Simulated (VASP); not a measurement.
# YZnNi (P-6m2) in VASP: single point with PBEsol

Aim: the single point of YZnNi with PBEsol.

Everything below comes from runs of VASP 6.6.1. Logs are shortened: lines on timing, memory, paths and dates and some standing lists are left out, and cuts for length are marked.

### Step 1. The crystal as given

Symmetry: P-6m2, No. 187, hexagonal system. Conventional cell: a = 4.021 Å, b = 4.021 Å, c = 4.222 Å, α = 90.00°, β = 90.00°, γ = 120.00°. Y (site symmetry -6m2) is surrounded by 6 Ni at 3.14 Å and 6 Zn at 3.14 Å. Around Zn (site symmetry -6m2) lie 3 Ni at 2.32 Å. Around Ni (site symmetry -6m2) lie 3 Zn at 2.32 Å.

The cell was built by a generator and needn't be a form met in nature.

### Step 2. Single point, PBEsol

INCAR

```
SYSTEM = YZnNi
PREC = Accurate
ENCUT = 520
EDIFF = 1E-7
ISMEAR = 0
SIGMA = 0.1
LREAL = .FALSE.
LASPH = .TRUE.
NELM = 80
ALGO = Normal
ISIF = 2
LWAVE = .FALSE.
LCHARG = .FALSE.
GGA = PS
NBANDS = 24
```

KPOINTS

```
Automatic mesh
0
G
  6 6 4
  0 0 0
```

POSCAR

```
YZnNi
1.0
    4.0207800000      0.0000000000      0.0000000000
   -2.0103900000      3.4821000000      0.0000000000
    0.0000000000      0.0000000000      4.2218200000
Y Zn Ni
1 1 1
Direct
    0.0000000000      0.0000000000      0.0000000000
    0.3333333300      0.6666666700      0.5000000000
    0.6666666700      0.3333333300      0.5000000000
```

Potentials or basis: VASP PAW PBE potentials, release 64 (Y_sv, Zn, Ni).

The run is started by

```
$ cat potpaw_PBE.64/Y_sv/POTCAR potpaw_PBE.64/Zn/POTCAR potpaw_PBE.64/Ni/POTCAR > POTCAR
$ mpirun -np 1 vasp_std > vasp.out
```

OUTCAR:

```text
SYSTEM = YZnNi
   PREC = Accurate
   ENCUT = 520
   EDIFF = 1E-7
   ISMEAR = 0
   LREAL = .FALSE.
   LASPH = .TRUE.
   NELM = 80
   ISIF = 2
   GGA = PS

 ion  position               nearest neighbor table
   1  0.000  0.000  0.000-   2 3.14   3 3.14   2 3.14   3 3.14   3 3.14   3 3.14   2 3.14   2 3.14
                             3 3.14   3 3.14   2 3.14   2 3.14
   2  0.333  0.667  0.500-   3 2.32   3 2.32   3 2.32   1 3.14   1 3.14   1 3.14   1 3.14   1 3.14
                             1 3.14
   3  0.667  0.333  0.500-   2 2.32   2 2.32   2 2.32   1 3.14   1 3.14   1 3.14   1 3.14   1 3.14
                             1 3.14

  LATTYP: Found a hexagonal cell.
 ALAT       =     4.0207800000
 C/A-ratio  =     1.0500002487

  Lattice vectors:

 A1 = (   4.0207800000,   0.0000000000,   0.0000000000)
 A2 = (  -2.0103900000,   3.4821000000,   0.0000000000)
 A3 = (   0.0000000000,   0.0000000000,   4.2218200000)

Analysis of symmetry for initial positions (statically):
=====================================================================
 Subroutine PRICEL returns:
 Original cell was already a primitive cell.

 Routine SETGRP: Setting up the symmetry group for a
 hexagonal supercell.

 Subroutine GETGRP returns: Found 12 space group operations
 (whereof 12 operations were pure point group operations)
 out of a pool of 24 trial point group operations.

The static configuration has the point symmetry D_3h.

Analysis of symmetry for dynamics (positions and initial velocities):
=====================================================================
 Subroutine PRICEL returns:
 Original cell was already a primitive cell.

 Routine SETGRP: Setting up the symmetry group for a
 hexagonal supercell.

 Subroutine GETGRP returns: Found 12 space group operations
 (whereof 12 operations were pure point group operations)
 out of a pool of 24 trial point group operations.

The dynamic configuration has the point symmetry D_3h.

 Subroutine INISYM returns: Found 12 space group operations
 (whereof 12 operations are pure point group operations),
 and found     1 'primitive' translations

----------------------------------------------------------------------------------------

                                     Primitive cell

  volume of cell :      59.1087

  direct lattice vectors                    reciprocal lattice vectors
     4.020780000  0.000000000  0.000000000     0.248707962  0.143591511  0.000000000
    -2.010390000  3.482100000  0.000000000     0.000000000  0.287183022  0.000000000
     0.000000000  0.000000000  4.221820000     0.000000000  0.000000000  0.236864670

  length of vectors
     4.020780000  4.020782059  4.221820000     0.287183169  0.287183022  0.236864670

  position of ions in fractional coordinates (direct lattice)
     0.000000000  0.000000000  0.000000000
     0.333333330  0.666666670  0.500000000
     0.666666670  0.333333330  0.500000000

  ion indices of the primitive-cell ions
   primitive index   ion index
                 1           1
                 2           2
                 3           3

----------------------------------------------------------------------------------------

 KPOINTS: Automatic mesh

Automatic generation of k-mesh.
 Grid dimensions read from file:
 generate k-points for:    6    6    4

 Generating k-lattice:

  Cartesian coordinates                     Fractional coordinates (reciprocal lattice)
     0.041451327  0.023931918  0.000000000     0.166666667  0.000000000  0.000000000
     0.000000000  0.047863837  0.000000000     0.000000000  0.166666667  0.000000000
     0.000000000  0.000000000  0.059216167     0.000000000  0.000000000  0.250000000

  Length of vectors
     0.047863861  0.047863837  0.059216167

  Shift w.r.t. Gamma in fractional coordinates (k-lattice)
     0.000000000  0.000000000  0.000000000

 Subroutine IBZKPT returns following result:
 ===========================================

 Found     21 irreducible k-points:

 Following reciprocal coordinates:
            Coordinates               Weight
  0.000000  0.000000  0.000000      1.000000
  0.166667  0.000000  0.000000      6.000000
  0.333333  0.000000  0.000000      6.000000
  0.500000 -0.000000  0.000000      3.000000
  0.166667  0.166667  0.000000      6.000000
  0.333333  0.166667  0.000000     12.000000
[... 13 lines left out ...]
  0.333333  0.166667  0.500000     12.000000
  0.333333  0.333333  0.500000      2.000000
   k-points           NKPTS =     21   k-points in BZ     NKDIM =     21   number of bands    NBANDS=     24
   number of dos      NEDOS =    301   number of ions     NIONS =      3
   total plane-waves  NPLWV =  28800
   dimension x,y,z NGX =    30 NGY =   30 NGZ =   32
   dimension x,y,z NGXF=    60 NGYF=   60 NGZF=   64
   ions per type =               1   1   1
   NGX,Y,Z   is equivalent  to a cutoff of  12.40, 12.40, 12.60 a.u.
   NGXF,Y,Z  is equivalent  to a cutoff of  24.81, 24.81, 25.20 a.u.
 SYSTEM =  YZnNi
   PREC   = accura    normal or accurate (medium, high low for compatibility)
   ISTART =      0    job   : 0-new  1-cont  2-samecut
   ICHARG =      2    charge: 1-file 2-atom 10-const
   ISPIN  =      1    spin polarized calculation?
   LNONCOLLINEAR =      F non collinear calculations
   LSORBIT =      F    spin-orbit coupling
   LASPH  =      T    aspherical Exc in radial PAW
   ENCUT  =  520.0 eV  38.22 Ry    6.18 a.u.   7.48  7.48  7.85*2*pi/ulx,y,z
   NELM   =     80;   NELMIN=  2; NELMDL= -5     # of ELM steps
   EDIFF  = 0.1E-06   stopping-criterion for ELM
   LREAL  =      F    real-space projection
   EDIFFG = 0.1E-05   stopping-criterion for IOM
   NSW    =      0    number of steps for IOM
   IBRION =     -1    ionic relax: 0-MD 1-quasi-New 2-CG
   NFREE  =      0    steps in history (QN), initial steepest desc. (CG)
   ISIF   =      2    stress and relaxation
   ISYM   =      2    0-nonsym 1-usesym 2-fastsym
   POTIM  = 0.5000    time-step for ionic-motion
   TEBEG  =    0.0;   TEEND  =   0.0 temperature during run
   PSTRESS=    0.0 pullay stress
   NELECT =      33.0000    total number of electrons
   NUPDOWN=      -1.0000    fix difference up-down
   EMIN   =  10.00;   EMAX   =-10.00  energy-range for DOS
   EFERMI =   0.00;   METHOD = LEGACY
   ISMEAR =     0;   SIGMA  =   0.10  broadening in eV -4-tet -1-fermi 0-gaus
   EFERMI_NEDOS =   21; number of points for ismear=-14 and -15
   IALGO  =     38    algorithm
   IMIX   =      4    mixing-type and parameters
     AMIX     =   0.40;   BMIX     =  1.00
     AMIX_MAG =   1.60;   BMIX_MAG =  1.00
  volume/ion in A,a.u.               =      19.70       132.96
  Fermi-wavevector in a.u.,A,eV,Ry     =   1.348018  2.547385 24.723865  1.817153
  Thomas-Fermi vector in A             =   2.475721
   LORBIT       =      0    0 simple, 1 ext, 2 COOP (PROOUT), +10 PAW based schemes
   GGA     = PS    functional components
   LHFCALC =     F    Hartree Fock is set to
   AEXX    =    0.0000 exact exchange contribution
   IVDW    =     0    specifies the selected vdW correction
   LEPSILON=     F    determine dielectric tensor
   LRPA    =     F    only Hartree local field effects (RPA)
 non-spin polarized calculation
 Gauss-broadening in eV      SIGMA  =   0.10
  energy-cutoff  :      520.00
  volume of cell :       59.11
 maximum number of plane-waves:      1648
 NGX is ok and might be reduce to    30
   NGX = 15   NGY = 15   NGZ = 15

 number of electron      32.9999994 magnetization

 Free energy of the ion-electron system (eV)
  ---------------------------------------------------
  ext. energy  EPLUGINS =         0.00000000
  ---------------------------------------------------
  free energy    TOTEN  =       -15.39060306 eV

  energy without entropy =      -15.37233864  energy(sigma->0) =      -15.38147085

 E-fermi :   3.8875     XC(G=0): -10.7977

 val. band max:        3.8855514870   @ k =   0.3333   0.3333   0.5000
 cond. band min:       3.9143716728   @ k =   0.3333   0.3333   0.5000
 fundamental gap:      0.0288201858
 Fermi energy:         3.8875328064

 k-point     1 :       0.0000    0.0000    0.0000
  band No.  band energies     occupation
      1     -38.9295      2.00000
      2     -18.8653      2.00000
      3     -18.8575      2.00000
      4     -18.8575      2.00000
      5      -3.7276      2.00000
      6      -3.1607      2.00000
[... 16 lines left out ...]
     23      11.2900      0.00000
     24      11.3768      0.00000

 k-point     2 :       0.1667    0.0000    0.0000
  band No.  band energies     occupation
      1     -38.9270      2.00000
      2     -18.8958      2.00000
      3     -18.8663      2.00000
      4     -18.8606      2.00000
      5      -3.4528      2.00000
      6      -3.1899      2.00000
[... 16 lines left out ...]
     23       9.4433      0.00000
     24      10.6202      0.00000

 k-point     3 :       0.3333    0.0000    0.0000
  band No.  band energies     occupation
      1     -38.9221      2.00000
      2     -18.9713      2.00000
      3     -18.8838      2.00000
      4     -18.8513      2.00000
      5      -3.3030      2.00000
      6      -3.1794      2.00000
[... 16 lines left out ...]
     23       9.6515      0.00000
     24      10.6792      0.00000
[... 433 lines left out ...]
 k-point    20 :       0.3333    0.1667    0.5000
  band No.  band energies     occupation
      1     -38.9172      2.00000
      2     -18.9780      2.00000
      3     -18.9106      2.00000
      4     -18.9065      2.00000
      5      -3.2749      2.00000
      6      -3.1799      2.00000
[... 16 lines left out ...]
     23       9.3610      0.00000
     24      10.3258      0.00000

 k-point    21 :       0.3333    0.3333    0.5000
  band No.  band energies     occupation
      1     -38.9160      2.00000
      2     -18.9549      2.00000
      3     -18.9523      2.00000
      4     -18.9068      2.00000
      5      -3.2507      2.00000
      6      -3.1926      2.00000
[... 16 lines left out ...]
     23       9.4890      0.00000
     24       9.6738      0.00000

------------------------ aborting loop because EDIFF is reached ----------------------------------------

  FORCE on cell =-STRESS in cart. coord.  units (eV):
  Direction    XX          YY          ZZ          XY          YZ          ZX
  --------------------------------------------------------------------------------------
  -------------------------------------------------------------------------------------
  Total       -0.4269841     -0.4269846     -3.8533291      0.0000000      0.0000000      0.0000000
  in kB      -11.5736669    -11.5736827   -104.4468668      0.0000000      0.0000000      0.0000000
  external PRESSURE =     -42.5314054 kB  Pullay stress =       0.0000000 kB

 VOLUME and BASIS-vectors are now :
 -----------------------------------------------------------------------------
  energy-cutoff  :      520.00
  volume of cell :       59.11
      direct lattice vectors                 reciprocal lattice vectors
     4.020780000  0.000000000  0.000000000     0.248707962  0.143591511  0.000000000
    -2.010390000  3.482100000  0.000000000     0.000000000  0.287183022  0.000000000
     0.000000000  0.000000000  4.221820000     0.000000000  0.000000000  0.236864670

 POSITION                                       TOTAL-FORCE (eV/Angst)
 -----------------------------------------------------------------------------------
      0.00000      0.00000      0.00000        -0.000000      0.000000      0.000000
     -0.00000      2.32140      2.11091         0.000000      0.000000      0.000000
      2.01039      1.16070      2.11091         0.000000     -0.000000      0.000000
 -----------------------------------------------------------------------------------
    total drift:                                0.000009     -0.000000      0.000000

  FREE ENERGIE OF THE ION-ELECTRON SYSTEM (eV)
  ---------------------------------------------------
  free  energy   TOTEN  =       -15.3906030602 eV

  energy  without entropy=      -15.3723386410  energy(sigma->0) =      -15.38147085
```

It took 37 s on 1 thread of AMD EPYC 7R13 (Zen 3), shared host; peak memory 0.18 GiB.

Results:

* Free energy: -15.3906 eV
* Pressure: -4.3 GPa
* Band gap on the k mesh: none (metal or under the smearing width)

Caveat: the k mesh is coarse (spacing up to 0.37 Å⁻¹), so the values aren't converged; the PAW data sets were made with another functional, which shifts forces and pressure a little. Spin polarisation is off, so any magnetic state and its effect on volume and gap are missing.
